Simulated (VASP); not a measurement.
Data:

```xyz
2
Lattice="0.0000 3.3506 3.3506 3.3506 0.0000 3.3506 3.3506 3.3506 0.0000" Properties=species:S:1:pos:R:3 pbc="T T T"
K      0.0000     0.0000     0.0500
Br     3.3506     3.3506     3.3506
```

All values below come from PBE GGA, VASP's PBE PAW potentials (set 64) (plane waves; VASP). Run with 480 eV cut-off, 6×6×6 Γ-centred mesh, Gaussian smearing of 0.050 eV, potentials K_sv Br.

Task: Which forces act on the atoms, in eV/Å?

Result: 
```
atom     Fx     Fy      Fz
----  -----  -----  ------
K1    0.000  0.000  -0.050
Br2   0.000  0.000   0.050
```

Task: Give the stress tensor in GPa (positive for a compressed cell).

Result: 
```
0.05  0.00  0.00
0.00  0.05  0.00
0.00  0.00  0.09
```
The pressure is its mean diagonal, 0.06 GPa.

The compound is KBr in the rock salt structure. This cell was strained or had an atom moved on purpose.
